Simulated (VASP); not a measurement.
VASP runs on Yb (fcc) share one base input (PBE GGA, plane waves, VASP's PBE PAW potentials (set 64)) and change the settings named in each case.

**POSCAR**
```
Yb
1
    0.0000000000     2.7040520000     2.8140830000
    2.8162870000     0.0000000000     2.8140830000
    2.8162870000     2.7040520000     0.0000000000
Yb
1
Direct
  0.0000000000   0.0000000000   0.0000000000
```

KPOINTS:
```
Automatic mesh
0
Gamma
10 10 10
0 0 0
```

INCAR:
```
SYSTEM = Yb
PREC = Accurate; ENCUT = 400; LREAL = .FALSE.
LASPH = .TRUE.
EDIFF = 1E-6; NELM = 100; ALGO = Normal
LMAXMIX = 6
ISMEAR = 1; SIGMA = 0.1
GGA = PE
ISIF = 2
LWAVE = .FALSE.; LCHARG = .FALSE.
```

POTCAR, in this order: Yb_2 (PBE.64 set). Program: vasp_std.

```tsv
change	E(σ→0) (eV/atom)	pressure (GPa)	−TS (eV)	irreducible k-points
base run	-1.4538	-0.94	-0.0016	171
KPOINTS 2×2×2 Monkhorst-Pack mesh	-1.5090	-0.08	0.0018	4
KPOINTS 3×3×3 Monkhorst-Pack mesh	-1.3091	0.31	0.0019	8
KPOINTS 9×9×9 Monkhorst-Pack mesh	-1.4537	-0.96	0.0009	125
KPOINTS 10×10×10 Monkhorst-Pack mesh	-1.4551	-0.93	-0.0011	500
```
 The 4f electrons are frozen in the core of the lanthanide potential, so the filled 4f levels of divalent Yb are missing from the bands.

Left out are runs that ran out of time, are held back, or changed the cell or the kind of run, fixed moments of cells without a moment, rows past the twelfth, gaps on odd meshes, pressures of charged cells and columns that move by less than the noise.

The compound is Yb in the fcc structure. The cell was not relaxed at this level, it is distorted from the ideal structure.
